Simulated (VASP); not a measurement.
Level of theory: LDA (Ceperley-Alder, Perdew-Zunger), VASP's LDA PAW potentials (set 64) (plane waves; VASP 6.6.1).

A VASP calculation is set up with these files.

### KPOINTS
```
Automatic mesh
0
Gamma
4 4 5
0 0 0
```

### POSCAR
```
H2
1.0
  2.5670230000   0.0000000000   0.0000000000
 -1.2835110000   2.2231070000   0.0000000000
  0.0000000000   0.0000000000   1.5613050000
H
3
Cart
  0.0000000000   0.0000000000   0.0000000000
 -0.0000009502   1.4820720744   0.7806525000
  1.2835129502   0.7410349256   0.7806525000
```

### INCAR
```
EDIFF = 1E-6   ! SCF stop (eV)
PREC = Accurate
SYSTEM = H2
SIGMA = 0.05   ! width (eV)
ISIF = 2   ! forces and stress, cell fixed
LCHARG = .FALSE.
LASPH = .TRUE.   ! aspherical one-centre terms
LREAL = .FALSE.
ENCUT = 300
LWAVE = .FALSE.
ISMEAR = 0
NELM = 100   ! most electronic steps
ALGO = Normal   ! blocked Davidson
```

POTCAR, in this order: H (LDA.64 set). Program: vasp_std.

The resulting files:

**OSZICAR**
```
       N       E                     dE             d eps       ncg     rms          rms(c)
DAV:   1    -0.646129740265E+01   -0.64613E+01   -0.61471E+02   145   0.216E+02
DAV:   2    -0.733834111391E+01   -0.87704E+00   -0.87617E+00   160   0.208E+01
DAV:   3    -0.734184888309E+01   -0.35078E-02   -0.35069E-02   125   0.129E+00
DAV:   4    -0.734184910952E+01   -0.22643E-06   -0.22609E-06   195   0.955E-03
DAV:   5    -0.734184910946E+01    0.61192E-10   -0.16323E-11   120   0.197E-05    0.104E+00
DAV:   6    -0.734097059067E+01    0.87852E-03   -0.18410E-03   135   0.239E-01    0.612E-01
DAV:   7    -0.734088536348E+01    0.85227E-04   -0.18037E-03   140   0.270E-01    0.946E-02
DAV:   8    -0.734089112014E+01   -0.57567E-05   -0.74186E-05   140   0.829E-02    0.663E-03
DAV:   9    -0.734089096080E+01    0.15934E-06   -0.26327E-06   115   0.110E-02
   1 F= -.73408910E+01 E0= -.73402234E+01  d E =-.133512E-02
```

OUTCAR:
```
------------------------ aborting loop because EDIFF is reached ----------------------------------------
  FORCE on cell =-STRESS in cart. coord.  units (eV):
  Direction    XX          YY          ZZ          XY          YZ          ZX
  --------------------------------------------------------------------------------------
  Total       -0.1283457     -0.1283457     -0.9452532     -0.0000000      0.0000000     -0.0000000
  in kB      -23.0788409    -23.0788382   -169.9733700     -0.0000052      0.0000000     -0.0000000
  external PRESSURE =     -72.0436830 kB  Pullay stress =       0.0000000 kB
  volume of cell :        8.91
      direct lattice vectors                 reciprocal lattice vectors
     2.567023000  0.000000000  0.000000000     0.389556307  0.224910364  0.000000000
    -1.283511000  2.223107000  0.000000000     0.000000000  0.449820904  0.000000000
     0.000000000  0.000000000  1.561305000     0.000000000  0.000000000  0.640489847
 POSITION                                       TOTAL-FORCE (eV/Angst)
 -----------------------------------------------------------------------------------
      0.00000      0.00000      0.00000        -0.000000     -0.000000      0.000000
     -0.00000      1.48207      0.78065         0.000000     -0.000000      0.000000
      1.28351      0.74103      0.78065        -0.000000      0.000000      0.000000
 -----------------------------------------------------------------------------------
    total drift:                                0.000000     -0.000000      0.000000
  FREE ENERGIE OF THE ION-ELECTRON SYSTEM (eV)
  ---------------------------------------------------
  free  energy   TOTEN  =        -7.3408909608 eV

  energy  without entropy=       -7.3395558403  energy(sigma->0) =       -7.34022340
```
(Selected blocks of OUTCAR.)

At this cut-off the stress carries a Pulay error, which pulls relaxed volumes low.

The structure was generated: hydrogen atoms were put into a hypothetical hexagonal crystal with three atoms per cell. It holds no H2 molecules, despite the label H2 in the files, and isn't the known molecular solid. The cell was not relaxed at this level. The k-mesh is coarse (spacing up to 0.80 per Å, 2π included), so the numbers may not be converged in it. The run is one of a series of settings (KPOINTS 4×4×5 Γ-centred mesh against the base run), some of them coarse on purpose.
